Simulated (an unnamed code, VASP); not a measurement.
**GaHW2CNClF2 (H-GaN-Cl chair under W2CF2 MXene, AA): VASP beside the unnamed code**

One calculation is typed for both programs; each brings its own data sets and cutoff. How far apart do they land? The structure shown is the end of the unnamed-code relaxation below.

Program: the unnamed code. Level of theory: plane waves, with VASP 6.6.1 beside it; single point at r2SCAN with D4. Results are calculated unless marked as measured.

## (1) Set-up

The cell holds 9 atoms: 1 Cl, 1 N, 1 Ga, 1 H, 2 F, 2 W and 1 C. Its edges and angles: a = 3.280 Å, b = 3.280 Å, c = 52.421 Å, α = 90.0°, β = 90.0°, γ = 120.0°. Vacuum lies along c.

## (2) the unnamed code: relaxation, r2SCAN with D4

The unnamed code runs on its default PAW (the set named soft_2) files.

This run makes the geometry at which the two programs are then compared.

Contents of input.yaml:

```yaml
crystal:
  lattice:
    - [3.154954, 0.0, 0.0]
    - [-1.577477, 2.7322703118, 0.0]
    - [0.0, 0.0, 52.4209282602]
  atoms:
    - { symbol: Cl, position: [0.6666666667, 0.3333333333, 0.3977419075] }
    - { symbol: "N", position: [0.6666666667, 0.3333333333, 0.4307439939] }
    - { symbol: Ga, position: [0.3333333333, 0.6666666667, 0.443016446] }
    - { symbol: H, position: [0.3333333333, 0.6666666667, 0.4722032622] }
    - { symbol: F, position: [0.3333333333, 0.6666666667, 0.5198941384] }
    - { symbol: W, position: [0.6666666667, 0.3333333333, 0.537551108] }
    - { symbol: C, position: [0.0, 0.0, 0.5610761155] }
    - { symbol: W, position: [0.3333333333, 0.6666666667, 0.5846011229] }
    - { symbol: F, position: [0.6666666667, 0.3333333333, 0.6022580925] }
  periodic: [true, true, false]
kpoints:
  mp_grid: { grid: [12, 12, 1] }
hamiltonian:
  xc: r2scan
  dispersion: d4
scf:
  occupations: { method: fermi_dirac, width: 0.05 }
  convergence: { dr2_threshold: 1.0e-09 }
relax:
  f_tol: 0.004
  max_steps: 90
  cell: {}
output:
  write_potential: true
  write_density: true
  volumetric_format: npy
```

Started as:

```
$ dft run input.yaml --threads 4 --pin off --max-ram 12288MiB --backend cpu --events-out ev --progress --plain --runs-dir out
```

Numbers of over 12 decimals in the logs are rounded to 6 here.

The log of the run:

```text
Warning: relax.cell: scf.convergence.dr2_threshold = 1e-9 eV is looser than the 2.09615838713e-10 eV advised for a relaxation that steers and ends on the stress (1e-10 eV for each atom of the cell: 9, times the square of relax.cell.stress_2d_tol = 0.05 N/m over 20.7 Å (the atoms' height at the walk's start and 5 Å past either face), 2.413e-2 GPa, over a crystal's default 0.05). What an SCF threshold leaves in a stress goes as its square root, and in the free energy as the threshold itself, and one threshold admits the most on a small cell: [figures from the program's tests cut] Set scf.convergence.dr2_threshold to 2.09615838713e-10 eV or tighter. [rest of the remark cut]
Engine: dft, x86_64-unknown-linux-gnu
Pseudopotentials: kind: paw
Pseudopotential: Cl, paw, valence charge 7, recommended cutoff 500 eV (meta_gga), Cl.paw
Pseudopotential: N, paw, valence charge 5, recommended cutoff 500 eV (meta_gga), N.paw
Pseudopotential: Ga, paw, valence charge 13, recommended cutoff 500 eV (meta_gga), Ga.paw
Pseudopotential: H, paw, valence charge 1, recommended cutoff 500 eV (meta_gga), H.paw
Pseudopotential: F, paw, valence charge 7, recommended cutoff 500 eV (meta_gga), F.paw
Pseudopotential: W, paw, valence charge 14, recommended cutoff 500 eV (meta_gga), W.paw
Pseudopotential: C, paw, valence charge 4, recommended cutoff 500 eV (meta_gga), C.paw
Functional definition: r2SCAN
  parameter k0 = 0.174
  parameter k1 = 0.065
  parameter a1 = 4.9479
  exchange = r2scan_x(k0 = k0, k1 = k1, a1 = a1)
  correlation = r2scan_c
Crystal: 9 atoms, lattice volume = 451.878 Å³
Basis set: ecut = 500 eV, 11375 PW (Γ), exchange–correlation on 96×96×1536 points (64 copies of the dense FFT grid, shifted against one another)
Bands: 45, of which v1, the nominal top of the filled ones, is band 36 counted from 1 (35 counted from 0)
Symmetry: 6 space group operations
Space group: P3m1 (ITA 156), of the structure as read, at distance tolerance 7.7e-5 Å
k-points: 19 of 144 (time reversal used)
Non-local potential: Cl, projectors of the file, l = 0: 2, l = 1: 2, l = 2: 2
Non-local potential: N, projectors of the file, l = 0: 2, l = 1: 2, l = 2: 1
Non-local potential: Ga, projectors of the file, l = 0: 2, l = 1: 2, l = 2: 3, l = 3: 1
Non-local potential: H, projectors of the file, l = 0: 2, l = 1: 1
Non-local potential: F, projectors of the file, l = 0: 2, l = 1: 2, l = 2: 1
Non-local potential: W, projectors of the file, l = 0: 3, l = 1: 2, l = 2: 2, l = 3: 1
Non-local potential: C, projectors of the file, l = 0: 2, l = 1: 2, l = 2: 1
PAW form: soft (Blöchl's): semilocal exchange-correlation on the pseudo side does not see the compensation charge
PAW frozen core: Cl, regenerated for the run's functional (the file was generated under x = pbe(κ = 0.804, μ = 0.219515), c = pbe(β = 0.066725))
PAW frozen core: N, regenerated for the run's functional (the file was generated under x = pbe(κ = 0.804, μ = 0.219515), c = pbe(β = 0.066725))
PAW frozen core: Ga, regenerated for the run's functional (the file was generated under x = pbe(κ = 0.804, μ = 0.219515), c = pbe(β = 0.066725))
PAW frozen core: F, regenerated for the run's functional (the file was generated under x = pbe(κ = 0.804, μ = 0.219515), c = pbe(β = 0.066725))
PAW frozen core: W, regenerated for the run's functional (the file was generated under x = pbe(κ = 0.804, μ = 0.219515), c = pbe(β = 0.066725))
PAW frozen core: C, regenerated for the run's functional (the file was generated under x = pbe(κ = 0.804, μ = 0.219515), c = pbe(β = 0.066725))
PAW one-centre angular grid: Cl, 302 points (default); XC on 160 Gauss nodes
PAW one-centre angular grid: N, 302 points (default); XC on 160 Gauss nodes
PAW one-centre angular grid: Ga, 590 points (default); XC on 160 Gauss nodes
PAW one-centre angular grid: H, 302 points (default); XC on 160 Gauss nodes
PAW one-centre angular grid: F, 302 points (default); XC on 160 Gauss nodes
PAW one-centre angular grid: W, 590 points (default); XC on 160 Gauss nodes
PAW one-centre angular grid: C, 302 points (default); XC on 239 of its mesh's 2573 points in the sphere
Initial density: superposition of atomic densities (neutral atoms: chi_scale 0, normalization atom), corrected by the library's trained network
[...]
iter 10 met the thresholds in force, and the SCF goes on: an eigenvalue changes by 7.92 meV, over its tolerance of 1.01 meV (output.eigenvalues, Limitations)
SCF iter  10: F=-27939.414443 eV  HF=-27939.414443 eV  |F-HF|=3.26e-9  |Δ(HF+E_count)|=  4.00e-11  Δρ=4.11e-8  dr2=4.44e-12  dr2_τ=1.36e-12  ethr=1.00e-12  ⟨swp⟩=9.6  Hψ=6078  notcnv=0
Mixer restart at iter 10: flushing history
SCF iter  11: F=-27939.414443 eV  HF=-27939.414443 eV  |F-HF|=2.73e-10  |Δ(HF+E_count)|=   3.51e-9  Δρ=7.62e-8  dr2=9.50e-11  dr2_τ=3.16e-12  ethr=1.00e-12  ⟨swp⟩=12.8  Hψ=6664  notcnv=0
SCF 11 converged in 11 iterations: F = -27939.414443 eV  dr2 = 9.50e-11
relax step  11: F+E_penalty+E_count = -27939.41444285 eV  Δ(F+E_penalty+E_count) = -5.236e-3 eV  max|allowed force component| = 9.091e-4 eV/Å  Δτ_max = 0.0000 Å  P = -0.009 N/m  Ω = 488.533 Å³  fix = [c, alpha, beta]  reactions: c -0.000 N/m  stress off target by 8.56e-3 N/m on what of the cell is left free  SCF on the basis re-selected at this cell (its energy is not comparable with the rows above)  (11 SCF iters)
basis re-selected at this cell: Δ(F+E_penalty+E_count) = -5.236e-3 eV, ΔP = -0.010 N/m vs the last step (what re-selecting the basis moved, of the pressure what is left beyond the Pulay correction that the steps carried, after the strain that the cell walked since its last selection, with what the two solves' SCF thresholds leave and, on support functions, any second-order correction that the steps lacked; it is no m [...]
WARN: The output density's exchange-correlation potential varies sharply where the density is thin. Do not read a vacuum level from v_tot or v_xc, or from such a field of the output density. On a cell that repeats whose density bears no net charge and no dipole along the vacuum's axis use v_es (v_loc + v_h of the components); under efield.dipole_correction with no amplitude use v_es + v_field, which holds any externa [...]
SCF converged after 11 iterations
an eigenvalue changed by more than its tolerance at an iteration that met the thresholds in force, so the SCF went on 2 times, its first undamped step at iteration 10: the last check found none over its tolerance
Free energy (F): -27939.414443 eV
Harris-Foulkes:  -27939.414443 eV  (|F-HF|=2.73e-10)
Internal energy: -27939.410921 eV  (E = F + TS)
E sigma→0 (E₀):  -27939.412682 eV
Entropy (-TS):   -0.003522 eV (-0.391 meV/atom)
Fermi energy:    -4.039920 eV
--- Per-component energies (eV) ---
  E_band       = -1675.724453
  E_kinetic    = 1833.164318
  E_local      = -455538.869973  (includes V_loc(G=0)·N_el)
  E_nonlocal   = 683.130520
  E_hartree    = 226623.695547
  E_xc         = -937.313542
  E_vxc        = -1106.362427  (∫ρ·V_xc dr)
  E_paw        = -20495.858148  (= ΣΔE_a)
  E_vpaw       = -857.175008  (= ΣTr[D̂ρ^β])
  E_aug_tail   = 0.001626  (compensation charges beyond the density's cutoff)
  E_vtau       = 62.993733  (kinetic-family band-sum trace: ∫τ·v_τ [+ j·A + Jᵃ·Aᵃ] dr)
  E_ewald      = 219895.368922
  E_disp       = -0.647696  (pairwise vdW)
  E_core_change = -2.082496  (= ΣΔE_core)
  E_smearing   = -0.003522  (= −TS)
  E_closure    = 0.000000  (closes the sum)
  Σ components = -27939.414443   (vs F -27939.414443, Δ=0.00e0)
--- Forces (eV/Å), atoms counted from 1 ---
  atom   1  Cl    -0.00000000    -0.00000000     0.00012351
  atom   2  N      0.00000000    -0.00000000     0.00010068
  atom   3  Ga    -0.00000000    -0.00000000    -0.00014541
  atom   4  H      0.00000000    -0.00000000    -0.00008151
  atom   5  F      0.00000000     0.00000000     0.00090914
  atom   6  W     -0.00000000    -0.00000000    -0.00084230
  atom   7  C      0.00000000    -0.00000000     0.00000947
  atom   8  W      0.00000000     0.00000000     0.00074291
  atom   9  F     -0.00000000    -0.00000000    -0.00081632
  max |Σ_I F_I| component: 1.59e-7 eV/Å
--- 2D stress c σ (N/m, compression-positive) ---
       -0.008556       0.000000       0.000000
       -0.000000      -0.008556       0.000000
        0.000000       0.000000      -0.000000
  P = ½ c Tr σ = -0.0086 N/m
--- Band table (eV; the first three rows and the last of 19) ---
  k-point 0: bands = [... 32 lower, -7.6781, -5.7122, -5.7122, -4.5701, -4.1056, -3.5918, -2.8581, -2.8581, ... 5 higher]
  k-point 1: bands = [... 32 lower, -7.5230, -5.9780, -5.7770, -4.5338, -3.8215, -3.3937, -3.0106, -2.8674, ... 5 higher]
  k-point 2: bands = [... 32 lower, -7.1110, -6.6077, -5.9474, -4.5992, -3.5288, -3.1054, -2.8609, -2.7876, ... 5 higher]
  k-point 18: bands = [... 32 lower, -7.2840, -6.5206, -6.2149, -6.2007, -2.7782, -2.7660, -2.3847, -1.4180, ... 5 higher]
  the weakly bound empty levels are not read free of the cell's end (no_gap_told)
--- Relaxed structure (10 steps of the walk, 10 accepted, 1 SCFs on fresh bases) ---
  F+E_penalty+E_count = -27939.41444285 eV   max|allowed force component| = 9.091e-4 eV/Å   (the final SCF, on the basis selected at the relaxed cell)
  cell:  # Å, volume = 488.5331 Å³
    - [3.280419, 0, 0]
    - [-1.640210, 2.840926, 0]
    - [0, 0, 52.4209282602]
  atoms:
    - { symbol: Cl, position: [0.666667, 0.333333, 0.394690] }
    - { symbol: N, position: [0.666667, 0.333333, 0.428709] }
    - { symbol: Ga, position: [0.333333, 0.666667, 0.441226] }
    - { symbol: H, position: [0.333333, 0.666667, 0.470666] }
    - { symbol: F, position: [0.333333, 0.666667, 0.520076] }
    - { symbol: W, position: [0.666667, 0.333333, 0.545146] }
    - { symbol: C, position: [1.027511143966103e-18, 0, 0.562747] }
    - { symbol: W, position: [0.333333, 0.666667, 0.580317] }
    - { symbol: F, position: [0.666667, 0.333333, 0.605510] }
```

The job ended after 4.1 min (4 threads of Intel Xeon Platinum 8488C (Sapphire Rapids), shared host; peak memory 2 GiB).

[end of part 1 of 2]

[Lines on the potential files, build, host, timing and source positions are cut from VASP's logs without a mark.]

[Logs are printed without paths, hosts, clocks, repeated set-up lines and the standing remarks that a program may print on its own settings, such as how far it seeks lower states.]

[Hosts, paths, dates, database ids (printed as entryN), source tags and the programs' standing remarks are cut or masked in the printed files.]
